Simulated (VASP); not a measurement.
Here is the system:

```
CELL_PARAMETERS angstrom
      1.45222    -2.51532     0.00000
      1.45222     2.51532     0.00000
      0.00000     0.00000     3.10822
ATOMIC_POSITIONS crystal
  Al 0.00000 0.00000 0.00000
  B  0.33333 0.66667 0.50000
  B  0.66667 0.33333 0.50000
```

Method: LDA (Ceperley-Alder, Perdew-Zunger), VASP's LDA PAW potentials (set 64) (plane waves; VASP 6.6.1). Numerical set-up: 620 eV cut-off, 12×12×10 Γ-centred mesh, first-order Methfessel-Paxton smearing of 0.10 eV, potentials Al B.

Energy and stress use the plane-wave basis of the starting cell.

**Question.** The ions, cell shape and volume at an external pressure of 30.0 GPa are relaxed. Give the cell that the relaxation ends in.

**Answer.** 
```
CELL_PARAMETERS angstrom
      1.43769    -2.49016     0.00000
      1.43769     2.49016     0.00000
      0.00000     0.00000     3.06170
ATOMIC_POSITIONS crystal
  Al 0.00000 0.00000 0.00000
  B  0.33333 0.66667 0.50000
  B  0.66667 0.33333 0.50000
```
Space group P6/mmm (191), at a tolerance of 0.03 Å.

**Question.** How do energy and volume change from the first to the last step?

**Answer.** The energy (σ→0) changes by +40.7 meV/atom and the volume by -3.5 %, in 6 ionic steps.

```tsv
step	E(σ→0) (eV)	max force (eV/Å)	pressure (GPa)	volume (Å³)
1	-19.2302	0.000	20.03	22.71
2	-18.9433	0.000	41.88	21.19
3	-19.1144	0.000	29.91	21.96
4	-19.1116	0.000	30.11	21.95
5	-19.1068	0.000	30.12	21.92
6	-19.1080	0.000	30.11	21.92
```

The compound is AlB2 in the AlB2 type structure. This run relaxes it under an external pressure of 30 GPa. Symmetry was kept, so distortions that lower it aren't found. The electron count is odd and the run is not spin-polarised, which forces a metal.
